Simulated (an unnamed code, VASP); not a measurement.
# Cross-check of Pt (110) between VASP and the unnamed code, part 2 of 2

Aim: how closely do two programs agree when they are given the same cell, functional and k mesh? The cell is taken from a series of runs on this material, whose earlier steps may have relaxed, scaled, displaced or heated it; both programs get it as it stands.

VASP 6.6.1 and the unnamed code.

So far: Set-up; VASP: single point, PBE; the unnamed code: single point, PBE; Differences.

### 5. VASP: single point, PBEsol

Level of this step: PBEsol; plane waves and PAW (Pt) (VASP).

With cell and atoms fixed, the geometry can't cause a difference; cores, projectors, grids and the points listed under the comparison can.

INCAR

```
SYSTEM = Pt
PREC = Accurate
ENCUT = 400
EDIFF = 1E-06
NELM = 120
ISMEAR = -1
SIGMA = 0.1
LREAL = .FALSE.
ALGO = Normal
GGA = PS
NBANDS = 43
LASPH = .TRUE.
LORBIT = 11
LWAVE = .FALSE.
LCHARG = .FALSE.
ISIF = 2
LDIPOL = .TRUE.
IDIPOL = 3
DIPOL = 0.5 0.5 0.5
LVHAR = .TRUE.
GGA_COMPAT = .FALSE.
NELMDL = -8
KPAR = 2
```

POSCAR

```
Pt
1.0
    3.9200000000      0.0000000000      0.0000000000
    0.0000000000      2.7718585823      0.0000000000
    0.0000000000      0.0000000000     26.3155757468
Pt
7
Direct
    0.0000000000      0.0000000000      0.3420027776
    0.5000000000      0.5000000000      0.3946685184
    0.0000000000      0.0000000000      0.4473342592
    0.5000000000      0.5000000000      0.5000000000
    0.0000000000      0.0000000000      0.5526657408
    0.5000000000      0.5000000000      0.6053314816
    0.0000000000      0.0000000000      0.6579972224
```

KPOINTS

```
Automatic mesh
0
Gamma
11 15 1
0 0 0
```

PAW data sets: Pt (PBE family, release 64).

Started as:

```sh
> mpirun -np 2 vasp_std
```

Numbers of over 12 decimals in the logs are rounded to 6 here.

The log of the run:

```text
[banner, memory and clock lines left out]
running    2 mpi-ranks, on    1 nodes
[...]
|                                                                             |
|               ----> ADVICE to this user running VASP <----                  |
|                                                                             |
|     You enforced a specific xc type in the INCAR file but a different       |
|     [... a line on the potential file left out ...]
|     I HOPE YOU KNOW WHAT YOU ARE DOING!                                     |
|                                                                             |

 LDA part: xc-table for (Slater+PW92), standard interpolation
 POSCAR, INCAR and KPOINTS ok, starting setup
[...]
entering main loop
       N       E                     dE             d eps       ncg     rms          rms(c)
DAV:   1     0.424322984634E+03    0.42432E+03   -0.27316E+04  4136   0.113E+03
DAV:   2    -0.214524063510E+02   -0.44578E+03   -0.42147E+03  5229   0.258E+02
DAV:   3    -0.478057850205E+02   -0.26353E+02   -0.24934E+02  4938   0.592E+01
DAV:   4    -0.487794553690E+02   -0.97367E+00   -0.93651E+00  5387   0.108E+01
[...]
DAV:  29    -0.456397967631E+02   -0.17327E-05   -0.11076E-07  2629   0.143E-03    0.545E-04
DAV:  30    -0.456397985947E+02   -0.18316E-05   -0.56034E-08  2582   0.938E-04    0.883E-04
DAV:  31    -0.456397993511E+02   -0.75644E-06   -0.22048E-08  2563   0.571E-04
   1 F= -.45639799E+02 E0= -.45427753E+02  d E =-.424094E+00
```

From OUTCAR (step 5):

```text
  Total       -5.5560812     -8.2863231     -3.3010199     -0.0000000      0.0000000      0.0000000
  in kB      -31.1321527    -46.4304008    -18.4964639     -0.0000000      0.0000000      0.0000000
  external PRESSURE =     -32.0196724 kB  Pullay stress =       0.0000000 kB

 POSITION                                       TOTAL-FORCE (eV/Angst)
 -----------------------------------------------------------------------------------
      0.00000      0.00000      9.00000         0.000000     -0.000000      1.064411
      1.96000      1.38593     10.38593         0.000000     -0.000000     -1.006309
      0.00000      0.00000     11.77186         0.000000     -0.000000     -0.019049
      1.96000      1.38593     13.15779         0.000000     -0.000000      0.000000
      0.00000      0.00000     14.54372         0.000000     -0.000000      0.019049
      1.96000      1.38593     15.92965         0.000000      0.000000      1.006309
      0.00000      0.00000     17.31558         0.000000     -0.000000     -1.064411
 -----------------------------------------------------------------------------------
    total drift:                               -0.000000      0.000000      0.000000

  FREE ENERGIE OF THE ION-ELECTRON SYSTEM (eV)
  ---------------------------------------------------
  free  energy   TOTEN  =       -45.6397993511 eV

  energy  without entropy=      -45.2157057266  energy(sigma->0) =      -45.42775254

[... 2 parts as in an earlier step ...]

[... 1 further part left out ...]
[key lines of the parts left out:]
E-fermi :   0.6679
```

### 6. The unnamed code: single point, PBEsol

The same cell, functional, mesh and smearing now go to the unnamed code, which takes its cutoff from its data sets.

The cell is taken from a series of runs on this material, whose earlier steps may have relaxed, scaled, displaced or heated it; both programs get it as it stands.

input.yaml

```yaml
crystal:
  lattice:
    - [3.92, 0.0, 0.0]
    - [0.0, 2.7718585823, 0.0]
    - [0.0, 0.0, 26.3155757468]
  atoms:
    - { symbol: Pt, position: [0.0, 0.0, 0.3420027776] }
    - { symbol: Pt, position: [0.5, 0.5, 0.3946685184] }
    - { symbol: Pt, position: [0.0, 0.0, 0.4473342592] }
    - { symbol: Pt, position: [0.5, 0.5, 0.5] }
    - { symbol: Pt, position: [0.0, 0.0, 0.5526657408] }
    - { symbol: Pt, position: [0.5, 0.5, 0.6053314816] }
    - { symbol: Pt, position: [0.0, 0.0, 0.6579972224] }
kpoints:
  mp_grid: { grid: [11, 15, 1] }
hamiltonian:
  xc: pbesol
scf:
  occupations: { method: fermi_dirac, width: 0.1 }
  convergence: { dr2_threshold: 1.0e-09 }
efield:
  axis: 3
  dipole_correction: true
  ramp_position: 0.97
  ramp_width: 0.06
output:
  write_potential: true
  write_density: true
  volumetric_format: npy
```

Started as:

```sh
> dft run input.yaml --threads 4 --pin off --max-ram 6144MiB --backend cpu --events-out ev --progress --plain --runs-dir out
```

The log of the run:

```text
[...]
Crystal: 7 atoms, lattice volume = 285.937 Å³
Basis set: ecut = 420 eV, 5587 PW (Γ)
Bands: 76, of which v1, the nominal top of the filled ones, is band 63 counted from 1 (62 counted from 0)
Symmetry: 4 space group operations
k-points: 48 of 165
[...]
k-point 0: bands = [... 59 lower, 4.4302, 4.6741, 4.6913, 5.0386, 5.1024, 5.3387, 5.3448, 5.6067, ... 9 higher]
  k-point 1: bands = [... 59 lower, 4.3643, 4.6965, 4.8173, 4.8382, 4.9829, 5.3462, 5.3974, 5.5036, ... 9 higher]
  k-point 2: bands = [... 59 lower, 4.1656, 4.7077, 4.7113, 4.7547, 4.7927, 5.2887, 5.5395, 5.6119, ... 9 higher]
  k-point 47: bands = [... 59 lower, 5.1889, 5.1982, 5.3861, 5.4204, 5.8466, 6.4872, 8.0600, 8.6427, ... 9 higher]
[key lines of the parts left out:]
SCF converged after 12 iterations
Free energy (F): -86683.616626 eV
Fermi energy:    5.154004 eV
Dipole field:    D = 0.000000 V/Å  (p = 0.000000 e·Å, saw-weighted, corrected)
Work function:   Φ+ = 5.3544 eV   Φ− = 5.3544 eV
```

Elapsed: 81 s, on 4 threads of Arm Neoverse N1, shared host; peak memory 1.4 GiB.

### 7. Side by side

What differs besides the data sets and the points named for the pairs above, as far as they apply: the data sets hold 126 valence electrons in the unnamed code (on its default PAW (the set named soft_2) files) and 70 in VASP; the unnamed code makes its cores anew for this functional, VASP keeps those of its PBE data sets. Total energies have different zeros and are not compared.

Compared:

```tsv
quantity	unnamed code	VASP	difference
work function, lower of the two faces (eV)	5.35	5.36	0.00
work function, higher of the two faces (eV)	5.35	5.36	0.00
```

Where the cell holds vacuum, a pressure given here is an average over it and none of the material.

### 8. VASP: single point, RPBE

A single point takes one fixed geometry, so differences don't come from the geometry; what else differs is listed under the comparison.

Edit INCAR of step 5 so:

```diff
@@ -9,3 +9,3 @@
 ALGO = Normal
-GGA = PS
+GGA = RP
 NBANDS = 43
```

POSCAR is that of step 5.

KPOINTS is that of step 5.

Started as:

```sh
> mpirun -np 2 vasp_std
```

The log of the run:

```text
[banner, memory and clock lines left out]
running    2 mpi-ranks, on    1 nodes
[...]
[... a notice as in an earlier step ...]

 LDA part: xc-table for (Slater+PW92), standard interpolation
 POSCAR, INCAR and KPOINTS ok, starting setup
[...]
entering main loop
       N       E                     dE             d eps       ncg     rms          rms(c)
DAV:   1     0.431518166171E+03    0.43152E+03   -0.27291E+04  4136   0.113E+03
DAV:   2    -0.106710680072E+02   -0.44219E+03   -0.41656E+03  5195   0.257E+02
DAV:   3    -0.373220954349E+02   -0.26651E+02   -0.25181E+02  4956   0.593E+01
DAV:   4    -0.382921244571E+02   -0.97003E+00   -0.93651E+00  5279   0.107E+01
[...]
DAV:  29    -0.360126432089E+02   -0.14125E-05   -0.14521E-07  2731   0.127E-03    0.418E-04
DAV:  30    -0.360126447487E+02   -0.15397E-05   -0.54453E-08  2594   0.745E-04    0.752E-04
DAV:  31    -0.360126452732E+02   -0.52456E-06   -0.20968E-08  2592   0.588E-04
   1 F= -.36012645E+02 E0= -.35802863E+02  d E =-.419565E+00
```

Hardware: 2 MPI ranks of Intel Xeon 6975P-C (Granite Rapids), shared host.

OUTCAR, selected parts (step 8):

```text
  Total        3.7270352      1.6990743      4.7297915     -0.0000000      0.0000000      0.0000000
  in kB       20.8835373      9.5203505     26.5022392     -0.0000000      0.0000000      0.0000000
  external PRESSURE =      18.9687090 kB  Pullay stress =       0.0000000 kB

 POSITION                                       TOTAL-FORCE (eV/Angst)
 -----------------------------------------------------------------------------------
      0.00000      0.00000      9.00000         0.000000      0.000000      0.220396
      1.96000      1.38593     10.38593        -0.000000      0.000000     -1.194105
      0.00000      0.00000     11.77186         0.000000     -0.000000     -0.016069
      1.96000      1.38593     13.15779        -0.000000      0.000000     -0.000000
      0.00000      0.00000     14.54372        -0.000000      0.000000      0.016069
      1.96000      1.38593     15.92965        -0.000000      0.000000      1.194105
      0.00000      0.00000     17.31558        -0.000000      0.000000     -0.220396
 -----------------------------------------------------------------------------------
    total drift:                                0.000000      0.000000      0.000000

  FREE ENERGIE OF THE ION-ELECTRON SYSTEM (eV)
  ---------------------------------------------------
  free  energy   TOTEN  =       -36.0126452732 eV

  energy  without entropy=      -35.5930801045  energy(sigma->0) =      -35.80286269

[... 2 parts as in an earlier step ...]

[... 1 further part left out ...]
[key lines of the parts left out:]
E-fermi :   0.9380
```

### 9. The unnamed code: single point, RPBE

The same cell, functional, mesh and smearing now go to the unnamed code, which takes its cutoff from its data sets.

The cell is taken from a series of runs on this material, whose earlier steps may have relaxed, scaled, displaced or heated it; both programs get it as it stands.

Edit input.yaml of step 6 so:

```diff
@@ -16,3 +16,3 @@
 hamiltonian:
-  xc: pbesol
+  xc: rpbe
 scf:
```

Started as:

```sh
> dft run input.yaml --threads 4 --pin off --max-ram 6144MiB --backend cpu --events-out ev --progress --plain --runs-dir out
```

The log of the run:

```text
[...]
Crystal: 7 atoms, lattice volume = 285.937 Å³
Basis set: ecut = 420 eV, 5587 PW (Γ)
Bands: 76, of which v1, the nominal top of the filled ones, is band 63 counted from 1 (62 counted from 0)
Symmetry: 4 space group operations
k-points: 48 of 165
[...]
k-point 0: bands = [... 59 lower, 4.7043, 4.9323, 4.9676, 5.3123, 5.3561, 5.6172, 5.6195, 5.8778, ... 9 higher]
  k-point 1: bands = [... 59 lower, 4.6352, 4.9584, 5.0945, 5.1115, 5.2390, 5.6204, 5.6784, 5.7755, ... 9 higher]
  k-point 2: bands = [... 59 lower, 4.4361, 4.9713, 4.9855, 5.0273, 5.0562, 5.5612, 5.8234, 5.8835, ... 9 higher]
  k-point 47: bands = [... 59 lower, 5.4585, 5.4699, 5.6572, 5.6931, 6.1745, 6.8109, 8.3827, 8.9730, ... 9 higher]
[key lines of the parts left out:]
SCF converged after 12 iterations
Free energy (F): -87755.285200 eV
Fermi energy:    5.425219 eV
Dipole field:    D = 0.000000 V/Å  (p = 0.000000 e·Å, saw-weighted, corrected)
Work function:   Φ+ = 5.0776 eV   Φ− = 5.0776 eV
```

Wall time 87 s (4 threads of Arm Neoverse N1, shared host); peak memory 1.4 GiB.

### 10. Comparison

What differs besides the data sets and the points named for the pairs above, as far as they apply: the data sets hold 126 valence electrons in the unnamed code (on its default PAW (the set named soft_2) files) and 70 in VASP. Total energies have different zeros and are not compared.

The two programs side by side:

```tsv
quantity	unnamed code	VASP	difference
work function, lower of the two faces (eV)	5.08	5.08	0.00
work function, higher of the two faces (eV)	5.08	5.08	0.00
```

Where the cell holds vacuum, a pressure given here is an average over it and none of the material.

### 11. Summary of results

```
difference in work function, lower of the two faces (single point, PBE)    : -0.0019 eV
difference in work function, lower of the two faces (single point, PBEsol) : -0.0037 eV
difference in work function, lower of the two faces (single point, RPBE)   : -0.0014 eV
```

What this shows: The difference in work function, lower of the two faces is -0.0019 eV (single point, PBE). The data sets hold unlike numbers of valence electrons (126 in the unnamed code and 70 in VASP), so part of the differences may come from the potentials. 1 further pair of this series is not shown here. How closely two codes agree says nothing of how well the functional describes the real material.

[Lines on the potential files, build, host, timing and source positions are cut from VASP's logs without a mark.]

[Logs are printed without paths, hosts, clocks, repeated set-up lines and the standing remarks that a program may print on its own settings, such as how far it seeks lower states.]

[Hosts, paths, dates, database ids (printed as entryN), source tags and the programs' standing remarks are cut or masked in the printed files.]

[VASP runs that did not converge can be left out without a line of their own.]
